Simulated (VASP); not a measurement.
# AgF (F-43m) in VASP: single point with r2SCAN

Aim: the single point of AgF with r2SCAN.

Program: VASP 6.6.1. These are calculated values, not measurements. Logs are shortened: lines on timing, memory, paths and dates and some standing lists are left out, and cuts for length are marked.

**1. The cell of the first run**

Symmetry: F-43m, No. 216, cubic system. The conventional cell has a = 5.348 Å, b = 5.348 Å, c = 5.348 Å, α = 90.00°, β = 90.00°, γ = 90.00°. Within 3.1 Å of Ag (site symmetry -43m) lie 4 F at 2.32 Å. Within 3.1 Å of F (site symmetry -43m) lie 4 Ag at 2.32 Å.

**2. Single point, r2SCAN**

File POSCAR:

```
AgF
1.0
    0.0000000000      2.6741814736      2.6741814736
    2.6741814736      0.0000000000      2.6741814736
    2.6741814736      2.6741814736      0.0000000000
Ag F
1 1
Direct
    0.0000000000      0.0000000000      0.0000000000
    0.2500000000      0.2500000000      0.2500000000
```

File INCAR.step1:

```
ALGO = Normal
EDIFF = 1E-4
ENCUT = 520
GGA = PE
ISMEAR = -1
LASPH = T
LCHARG = F
LREAL = F
LWAVE = T
NBANDS = 16
NELM = 80
PREC = Accurate
SIGMA = 0.02
```

File INCAR.step2:

```
ALGO = Normal
EDIFF = 1E-7
ENCUT = 520
ISIF = 2
ISMEAR = -1
ISTART = 1
LASPH = T
LCHARG = F
LMIXTAU = T
LREAL = F
LWAVE = F
METAGGA = R2SCAN
NBANDS = 16
NELM = 80
PREC = Accurate
SIGMA = 0.02
```

File KPOINTS:

```
k-points
0
Gamma
  6 6 6
```

Potentials or basis: VASP PAW PBE potentials, release 64 (Ag, F).

Run with:

```sh
$ cat potpaw_PBE.64/Ag/POTCAR potpaw_PBE.64/F/POTCAR > POTCAR
$ cp INCAR.step1 INCAR
$ mpirun -np 1 vasp_std > vasp.out
$ cp INCAR.step2 INCAR
$ mpirun -np 1 vasp_std > vasp.out
```

OUTCAR:

```text
EDIFF = 1E-7
   ENCUT = 520
   ISIF = 2
   ISMEAR = -1
   ISTART = 1
   LASPH = T
   LREAL = F
   METAGGA = R2SCAN
   NELM = 80
   PREC = Accurate

 ion  position               nearest neighbor table
   1  0.000  0.000  0.000-   2 2.32   2 2.32   2 2.32   2 2.32
   2  0.250  0.250  0.250-   1 2.32   1 2.32   1 2.32   1 2.32

  LATTYP: Found a face centered cubic cell.
 ALAT       =     5.3483629472

  Lattice vectors:

 A1 = (   0.0000000000,   2.6741814736,   2.6741814736)
 A2 = (   2.6741814736,   0.0000000000,   2.6741814736)
 A3 = (   2.6741814736,   2.6741814736,   0.0000000000)

Analysis of symmetry for initial positions (statically):
=====================================================================
 Subroutine PRICEL returns:
 Original cell was already a primitive cell.

 Routine SETGRP: Setting up the symmetry group for a
 face centered cubic supercell.

 Subroutine GETGRP returns: Found 24 space group operations
 (whereof 24 operations were pure point group operations)
 out of a pool of 48 trial point group operations.

The static configuration has the point symmetry T_d .

Analysis of symmetry for dynamics (positions and initial velocities):
=====================================================================
 Subroutine PRICEL returns:
 Original cell was already a primitive cell.

 Routine SETGRP: Setting up the symmetry group for a
 face centered cubic supercell.

 Subroutine GETGRP returns: Found 24 space group operations
 (whereof 24 operations were pure point group operations)
 out of a pool of 48 trial point group operations.

The dynamic configuration has the point symmetry T_d .

 Subroutine INISYM returns: Found 24 space group operations
 (whereof 24 operations are pure point group operations),
 and found     1 'primitive' translations

----------------------------------------------------------------------------------------

                                     Primitive cell

  volume of cell :      38.2475

  direct lattice vectors                    reciprocal lattice vectors
     0.000000000  2.674181474  2.674181474    -0.186973100  0.186973100  0.186973100
     2.674181474  0.000000000  2.674181474     0.186973100 -0.186973100  0.186973100
     2.674181474  2.674181474  0.000000000     0.186973100  0.186973100 -0.186973100

  length of vectors
     3.781863708  3.781863708  3.781863708     0.323846909  0.323846909  0.323846909

  position of ions in fractional coordinates (direct lattice)
     0.000000000  0.000000000  0.000000000
     0.250000000  0.250000000  0.250000000

  ion indices of the primitive-cell ions
   primitive index   ion index
                 1           1
                 2           2

----------------------------------------------------------------------------------------

 KPOINTS: k-points

Automatic generation of k-mesh.
 Grid dimensions read from file:
 generate k-points for:    6    6    6

 Generating k-lattice:

  Cartesian coordinates                     Fractional coordinates (reciprocal lattice)
    -0.031162183  0.031162183  0.031162183     0.166666667  0.000000000  0.000000000
     0.031162183 -0.031162183  0.031162183     0.000000000  0.166666667  0.000000000
     0.031162183  0.031162183 -0.031162183     0.000000000  0.000000000  0.166666667

  Length of vectors
     0.053974485  0.053974485  0.053974485

  Shift w.r.t. Gamma in fractional coordinates (k-lattice)
     0.000000000  0.000000000  0.000000000

 Subroutine IBZKPT returns following result:
 ===========================================

 Found     16 irreducible k-points:

 Following reciprocal coordinates:
            Coordinates               Weight
  0.000000  0.000000  0.000000      1.000000
  0.166667  0.000000  0.000000      8.000000
  0.333333  0.000000  0.000000      8.000000
  0.500000  0.000000  0.000000      4.000000
  0.166667  0.166667  0.000000      6.000000
  0.333333  0.166667  0.000000     24.000000
[... 8 lines left out ...]
 -0.333333  0.333333  0.166667     24.000000
 -0.333333  0.500000  0.166667     12.000000
   k-points           NKPTS =     16   k-points in BZ     NKDIM =     16   number of bands    NBANDS=     16
   number of dos      NEDOS =    301   number of ions     NIONS =      2
   total plane-waves  NPLWV =  21952
   dimension x,y,z NGX =    28 NGY =   28 NGZ =   28
   dimension x,y,z NGXF=    56 NGYF=   56 NGZF=   56
   ions per type =               1   1
   NGX,Y,Z   is equivalent  to a cutoff of  12.31, 12.31, 12.31 a.u.
   NGXF,Y,Z  is equivalent  to a cutoff of  24.62, 24.62, 24.62 a.u.
 SYSTEM =  unknown system
   PREC   = accura    normal or accurate (medium, high low for compatibility)
   ISTART =      1    job   : 0-new  1-cont  2-samecut
   ICHARG =      0    charge: 1-file 2-atom 10-const
   ISPIN  =      1    spin polarized calculation?
   LNONCOLLINEAR =      F non collinear calculations
   LSORBIT =      F    spin-orbit coupling
   LASPH  =      T    aspherical Exc in radial PAW
   ENCUT  =  520.0 eV  38.22 Ry    6.18 a.u.   7.03  7.03  7.03*2*pi/ulx,y,z
   NELM   =     80;   NELMIN=  2; NELMDL=  0     # of ELM steps
   EDIFF  = 0.1E-06   stopping-criterion for ELM
   LREAL  =      F    real-space projection
   EDIFFG = 0.1E-05   stopping-criterion for IOM
   NSW    =      0    number of steps for IOM
   IBRION =     -1    ionic relax: 0-MD 1-quasi-New 2-CG
   NFREE  =      0    steps in history (QN), initial steepest desc. (CG)
   ISIF   =      2    stress and relaxation
   ISYM   =      2    0-nonsym 1-usesym 2-fastsym
   POTIM  = 0.5000    time-step for ionic-motion
   TEBEG  =    0.0;   TEEND  =   0.0 temperature during run
   PSTRESS=    0.0 pullay stress
   NELECT =      18.0000    total number of electrons
   NUPDOWN=      -1.0000    fix difference up-down
   EMIN   =  10.00;   EMAX   =-10.00  energy-range for DOS
   EFERMI =   0.00;   METHOD = LEGACY
   ISMEAR =    -1;   SIGMA  =   0.02  broadening in eV -4-tet -1-fermi 0-gaus
   EFERMI_NEDOS =   21; number of points for ismear=-14 and -15
   IALGO  =     38    algorithm
   IMIX   =      4    mixing-type and parameters
     AMIX     =   0.40;   BMIX     =  1.00
     AMIX_MAG =   1.60;   BMIX_MAG =  1.00
  volume/ion in A,a.u.               =      19.12       129.05
  Fermi-wavevector in a.u.,A,eV,Ry     =   1.273400  2.406377 22.062488  1.621547
  Thomas-Fermi vector in A             =   2.406225
   LORBIT       =      0    0 simple, 1 ext, 2 COOP (PROOUT), +10 PAW based schemes
   METAGGA = R2SCAN    functional components
   LHFCALC =     F    Hartree Fock is set to
   AEXX    =    0.0000 exact exchange contribution
   IVDW    =     0    specifies the selected vdW correction
   LEPSILON=     F    determine dielectric tensor
   LRPA    =     F    only Hartree local field effects (RPA)
 non-spin polarized calculation
  energy-cutoff  :      520.00
  volume of cell :       38.25
 maximum number of plane-waves:      1056
   NGX = 13   NGY = 13   NGZ = 13

 number of electron      18.0000003 magnetization

 Free energy of the ion-electron system (eV)
  ---------------------------------------------------
  ext. energy  EPLUGINS =         0.00000000
  ---------------------------------------------------
  free energy    TOTEN  =       -26.44728003 eV

  energy without entropy =      -26.44727843  energy(sigma->0) =      -26.44727923

 E-fermi :   1.1000     XC(G=0):  -9.6015

 val. band max:        0.9172079646   @ k =   0.0000   0.0000   0.0000
 cond. band min:       1.2546139980   @ k =   0.0000   0.0000   0.0000
 fundamental gap:      0.3374060334
 Fermi energy:         1.0999836852

 k-point     1 :       0.0000    0.0000    0.0000
  band No.  band energies     occupation
      1     -22.3335      2.00000
      2      -3.5633      2.00000
      3      -3.5633      2.00000
      4      -3.5633      2.00000
      5      -0.4382      2.00000
      6      -0.4382      2.00000
[... 8 lines left out ...]
     15      19.1787      0.00000
     16      19.1787      0.00000

 k-point     2 :       0.1667    0.0000    0.0000
  band No.  band energies     occupation
      1     -22.3209      2.00000
      2      -3.6214      2.00000
      3      -3.5119      2.00000
      4      -3.5119      2.00000
      5      -0.4519      2.00000
      6      -0.4519      2.00000
[... 8 lines left out ...]
     15      18.8249      0.00000
     16      18.8249      0.00000

 k-point     3 :       0.3333    0.0000    0.0000
  band No.  band energies     occupation
      1     -22.2942      2.00000
      2      -3.6104      2.00000
      3      -3.4165      2.00000
      4      -3.4165      2.00000
      5      -0.4141      2.00000
      6      -0.4141      2.00000
[... 8 lines left out ...]
     15      18.7705      0.00000
     16      18.7705      0.00000

 k-point     4 :       0.5000    0.0000    0.0000
  band No.  band energies     occupation
      1     -22.2813      2.00000
      2      -3.5388      2.00000
      3      -3.3735      2.00000
      4      -3.3735      2.00000
      5      -0.4478      2.00000
      6      -0.3455      2.00000
[... 8 lines left out ...]
     15      18.9626      0.00000
     16      18.9626      0.00000

 k-point     5 :       0.1667    0.1667    0.0000
  band No.  band energies     occupation
      1     -22.3166      2.00000
      2      -3.6868      2.00000
      3      -3.4658      2.00000
      4      -3.4658      2.00000
      5      -0.5464      2.00000
      6      -0.3894      2.00000
[... 8 lines left out ...]
     15      20.6440      0.00000
     16      20.9993      0.00000

 k-point     6 :       0.3333    0.1667    0.0000
  band No.  band energies     occupation
      1     -22.2943      2.00000
      2      -3.6935      2.00000
      3      -3.3790      2.00000
      4      -3.3607      2.00000
      5      -0.5769      2.00000
      6      -0.3444      2.00000
[... 8 lines left out ...]
     15      19.6865      0.00000
     16      20.8800      0.00000

 k-point     7 :       0.5000    0.1667    0.0000
  band No.  band energies     occupation
      1     -22.2767      2.00000
      2      -3.5495      2.00000
      3      -3.3454      2.00000
      4      -3.3077      2.00000
      5      -0.4775      2.00000
      6      -0.3521      2.00000
[... 8 lines left out ...]
     15      19.7853      0.00000
     16      20.1838      0.00000

 k-point     8 :      -0.3333    0.1667    0.0000
  band No.  band energies     occupation
      1     -22.2810      2.00000
      2      -3.5156      2.00000
      3      -3.4004      2.00000
      4      -3.3522      2.00000
      5      -0.4566      2.00000
      6      -0.3951      2.00000
[... 8 lines left out ...]
     15      18.9479      0.00000
     16      19.9718      0.00000

 k-point     9 :      -0.1667    0.1667    0.0000
  band No.  band energies     occupation
      1     -22.3032      2.00000
      2      -3.6340      2.00000
      3      -3.4519      2.00000
      4      -3.4367      2.00000
      5      -0.5131      2.00000
      6      -0.3921      2.00000
[... 8 lines left out ...]
     15      17.6392      0.00000
     16      19.9718      0.00000

 k-point    10 :       0.3333    0.3333    0.0000
  band No.  band energies     occupation
      1     -22.2813      2.00000
      2      -3.7955      2.00000
      3      -3.2338      2.00000
      4      -3.2338      2.00000
      5      -0.7000      2.00000
      6      -0.2904      2.00000
[... 8 lines left out ...]
     15      18.8161      0.00000
     16      22.8858      0.00000

 k-point    11 :       0.5000    0.3333    0.0000
  band No.  band energies     occupation
      1     -22.2682      2.00000
      2      -3.7134      2.00000
      3      -3.1674      2.00000
      4      -3.1653      2.00000
      5      -0.6227      2.00000
      6      -0.2881      2.00000
[... 8 lines left out ...]
     15      19.2625      0.00000
     16      22.4137      0.00000

 k-point    12 :      -0.3333    0.3333    0.0000
  band No.  band energies     occupation
      1     -22.2681      2.00000
      2      -3.5481      2.00000
      3      -3.2489      2.00000
      4      -3.2302      2.00000
      5      -0.6232      2.00000
      6      -0.3978      2.00000
[... 8 lines left out ...]
     15      21.1932      0.00000
     16      21.3946      0.00000

 k-point    13 :       0.5000    0.5000    0.0000
  band No.  band energies     occupation
      1     -22.2639      2.00000
      2      -3.7973      2.00000
      3      -3.0920      2.00000
      4      -3.0920      2.00000
      5      -0.6576      2.00000
      6      -0.2401      2.00000
[... 8 lines left out ...]
     15      17.9602      0.00000
     16      23.0839      0.00000

 k-point    14 :       0.5000    0.3333    0.1667
  band No.  band energies     occupation
      1     -22.2770      2.00000
      2      -3.6264      2.00000
      3      -3.3314      2.00000
      4      -3.2359      2.00000
      5      -0.5574      2.00000
      6      -0.3585      2.00000
[... 8 lines left out ...]
     15      19.6875      0.00000
     16      20.3551      0.00000

 k-point    15 :      -0.3333    0.3333    0.1667
  band No.  band energies     occupation
      1     -22.2681      2.00000
      2      -3.5172      2.00000
      3      -3.3500      2.00000
      4      -3.1626      2.00000
      5      -0.5661      2.00000
      6      -0.3972      2.00000
[... 8 lines left out ...]
     15      19.1618      0.00000
     16      21.5708      0.00000

 k-point    16 :      -0.3333    0.5000    0.1667
  band No.  band energies     occupation
      1     -22.2640      2.00000
      2      -3.6346      2.00000
      3      -3.2274      2.00000
      4      -3.0863      2.00000
      5      -0.5268      2.00000
      6      -0.4604      2.00000
[... 8 lines left out ...]
     15      19.7400      0.00000
     16      21.2219      0.00000

------------------------ aborting loop because EDIFF is reached ----------------------------------------

  FORCE on cell =-STRESS in cart. coord.  units (eV):
  Direction    XX          YY          ZZ          XY          YZ          ZX
  --------------------------------------------------------------------------------------
  -------------------------------------------------------------------------------------
  Total        0.0002521      0.0002521      0.0002521      0.0000000      0.0000000      0.0000000
  in kB        0.0105622      0.0105622      0.0105622      0.0000000      0.0000000      0.0000000
  external PRESSURE =       0.0105622 kB  Pullay stress =       0.0000000 kB

 VOLUME and BASIS-vectors are now :
 -----------------------------------------------------------------------------
  energy-cutoff  :      520.00
  volume of cell :       38.25
      direct lattice vectors                 reciprocal lattice vectors
     0.000000000  2.674181474  2.674181474    -0.186973100  0.186973100  0.186973100
     2.674181474  0.000000000  2.674181474     0.186973100 -0.186973100  0.186973100
     2.674181474  2.674181474  0.000000000     0.186973100  0.186973100 -0.186973100

 POSITION                                       TOTAL-FORCE (eV/Angst)
 -----------------------------------------------------------------------------------
      0.00000      0.00000      0.00000         0.000000      0.000000      0.000000
      1.33709      1.33709      1.33709        -0.000000     -0.000000     -0.000000
 -----------------------------------------------------------------------------------
    total drift:                                0.000002      0.000002      0.000002

  FREE ENERGIE OF THE ION-ELECTRON SYSTEM (eV)
  ---------------------------------------------------
  free  energy   TOTEN  =       -26.4472800325 eV

  energy  without entropy=      -26.4472784343  energy(sigma->0) =      -26.44727923
```

Wall time 94 s (1 thread of Intel Xeon 8259CL, shared host); peak memory 0.17 GiB.

What came out:

```
Free energy            : -26.4473 eV
Pressure               : 0.0 GPa
Band gap on the k mesh : 0.34 eV, direct
```

Levels at points of the mesh, in eV from the valence-band top:
| k point | band 7 | band 8 | band 9 | band 10 | band 11 | band 12 |
| --- | --- | --- | --- | --- | --- | --- |
| (0.00, 0.00, 0.00) | 0.00 | 0.00 | 0.00 | 0.34 | 13.75 | 13.75 |
| (0.50, 0.00, 0.00) | -1.26 | -0.36 | -0.36 | 4.94 | 5.80 | 13.34 |
| (0.50, 0.50, 0.00) | -1.12 | -0.71 | -0.71 | 6.06 | 6.98 | 11.24 |

Caveat: the PAW data sets were made with another functional, which shifts forces and pressure a little.
